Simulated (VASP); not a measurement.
```xyz
2
Lattice="1.6473 -2.8532 0.0000 1.6473 2.8532 0.0000 0.0000 0.0000 5.2530" Properties=species:S:1:pos:R:3 pbc="T T T"
Zr     1.7673     1.0011     1.3133
Zr     1.6473    -0.9511     3.9398
```

All values below come from PBE GGA, VASP's PBE PAW potentials (set 64) (plane waves; VASP). Settings: 400 eV cut-off, 10×10×5 Γ-centred mesh, first-order Methfessel-Paxton smearing of 0.10 eV, potentials Zr_sv.

**Question.** The ions are relaxed. Which structure does the run end with?

**Answer.** 
```xyz
2
Lattice="1.6473 -2.8532 0.0000 1.6473 2.8532 0.0000 0.0000 0.0000 5.2530" Properties=species:S:1:pos:R:3 pbc="T T T"
Zr     1.7079     0.9757     1.3133
Zr     1.7067    -0.9257     3.9398
```
Space group P6_3/mmc (194), at a tolerance of 0.03 Å.

**Question.** How much energy does the relaxation gain?

**Answer.** The energy (σ→0) changes by -6.2 meV/atom, in 5 ionic steps.

The compound is Zr in the hcp structure. In the starting cell atoms are displaced from their ideal sites. This run relaxes the ions in a fixed cell. Symmetry was kept, so distortions that lower it aren't found.
